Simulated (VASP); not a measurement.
All values below come from LDA (Ceperley-Alder, Perdew-Zunger), VASP's LDA PAW potentials (set 64) (plane waves; VASP 6.6.1).

A VASP calculation is set up with these files.

File POSCAR:
```
ZrS2
1.0
  1.6735875203  -2.8987386754   0.0000000000
  1.6735875203   2.8987386754   0.0000000000
  0.0000000000   0.0000000000   5.1300168629
Zr S
1 2
Cartesian
  0.0000000000   0.0000000000   0.0000000000
  1.6735875203   0.9662481576   1.5164281666
  1.6735875203  -0.9662481576   3.6135886963
```

### KPOINTS
```
Automatic mesh
0
Gamma
11 11 6
0 0 0
```

**INCAR**
```
SYSTEM=ZrS2
PREC=Accurate; ENCUT=500; LREAL=.FALSE.
LASPH=.TRUE.
EDIFF=1E-6; NELM=100; ALGO=Normal
LMAXMIX=4
ISMEAR=1; SIGMA=0.1
IBRION=2; NSW=40; ISIF=3
EDIFFG=-0.02; PSTRESS=200
LWAVE=.FALSE.; LCHARG=.FALSE.
```

POTCAR, in this order: Zr_sv S (LDA.64 set). Program: vasp_std.

What VASP printed:

**OSZICAR**
```
       N       E                     dE             d eps       ncg     rms          rms(c)
DAV:   1     0.167570862441E+03    0.16757E+03   -0.12530E+04  2688   0.139E+03
DAV:   2    -0.158694900238E+02   -0.18344E+03   -0.18112E+03  3592   0.330E+02
DAV:   3    -0.239193421983E+02   -0.80499E+01   -0.80265E+01  4456   0.637E+01
DAV:   4    -0.241034946207E+02   -0.18415E+00   -0.18413E+00  3864   0.869E+00
DAV:   5    -0.241068654560E+02   -0.33708E-02   -0.33708E-02  4240   0.961E-01    0.239E+01
DAV:   6    -0.228571533581E+02    0.12497E+01   -0.53836E+00  3312   0.136E+01    0.118E+01
DAV:   7    -0.227578861773E+02    0.99267E-01   -0.93776E-01  3440   0.533E+00    0.424E+00
DAV:   8    -0.227564752662E+02    0.14109E-02   -0.16327E-01  3632   0.232E+00    0.129E+00
DAV:   9    -0.227529227060E+02    0.35526E-02   -0.18639E-02  3464   0.105E+00    0.436E-01
DAV:  10    -0.227528668114E+02    0.55895E-04   -0.19673E-03  3768   0.351E-01    0.106E-01
DAV:  11    -0.227528625843E+02    0.42272E-05   -0.99765E-05  3336   0.721E-02    0.394E-02
DAV:  12    -0.227528628817E+02   -0.29745E-06   -0.25599E-05  4328   0.475E-02    0.125E-02
DAV:  13    -0.227528625355E+02    0.34621E-06   -0.18987E-06  2536   0.139E-02
   1 F= -.16539514E+02 E0= -.16539524E+02  d E =-.165395E+02
```

**OUTCAR**
```
------------------------ aborting loop because EDIFF is reached ----------------------------------------
  FORCE on cell =-STRESS in cart. coord.  units (eV):
  Direction    XX          YY          ZZ          XY          YZ          ZX
  --------------------------------------------------------------------------------------
  Total        6.1611612      6.1611615      6.2326554      0.0000000     -0.0000000      0.0000000
  in kB      198.3201639    198.3201720    200.6214749      0.0000000     -0.0000000      0.0000000
  external PRESSURE =      -0.9127297 kB  Pullay stress =     200.0000000 kB
  volume of cell :       49.77
      direct lattice vectors                 reciprocal lattice vectors
     1.673587520 -2.898738675  0.000000000     0.298759398 -0.172488815  0.000000000
     1.673587520  2.898738675  0.000000000     0.298759398  0.172488815  0.000000000
     0.000000000  0.000000000  5.130016863     0.000000000  0.000000000  0.194931133
 POSITION                                       TOTAL-FORCE (eV/Angst)
 -----------------------------------------------------------------------------------
      0.00000      0.00000      0.00000        -0.000000     -0.000000      0.000000
      1.67359      0.96625      1.51643         0.000000      0.000000      0.000206
      1.67359     -0.96625      3.61359        -0.000000     -0.000000     -0.000206
 -----------------------------------------------------------------------------------
    total drift:                                0.000000     -0.000000      0.000000
  FREE ENERGIE OF THE ION-ELECTRON SYSTEM (eV)
  ---------------------------------------------------
  free  energy   TOTEN  =       -22.7528625355 eV

  energy  without entropy=      -22.7528911508  energy(sigma->0) =      -22.75287207
  enthalpy is  TOTEN    =       -16.5395142942 eV   P V=        6.2133482413

 reached required accuracy - stopping structural energy minimisation
```
(Selected blocks of OUTCAR.)

The compound is ZrS2 in the 1T layered structure. It was relaxed first under an external pressure of 20 GPa.
